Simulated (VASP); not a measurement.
```
MnSb
1.0
    1.98608    -3.43998     0.00000
    1.98608     3.43998     0.00000
    0.00000     0.00000     5.44584
Mn Sb
2 2
Direct
  0.00000   0.00000   0.50000
  0.00000   0.00000   0.00000
  0.33333   0.66667   0.25000
  0.66667   0.33333   0.75000
```
Starting moments (μB, in the order of the record's atoms Mn Mn Sb Sb): 2.8 2.8 -0.1 -0.1.

Method: AM05 GGA, VASP's PBE PAW potentials (set 64) (plane waves; VASP). Settings: 520 eV cut-off, Gaussian smearing of 0.050 eV, potentials Mn_pv Sb.

Unless said otherwise, spin-orbit coupling is left out, though it shifts the bands of the heavy elements here.

Question: Estimate the cell moment, band gap (along the path) with the smallest direct gap where there is one.

Answer: 
```yaml
band gap (along the path): none (metal, semimetal or under 0.01 eV)
cell_moment: 5.63 μB
```

The absolute energy has meaning only against runs of the same code, potentials and settings.

The compound is MnSb in the NiAs type structure. It was relaxed first, which changed the volume by -13 %.
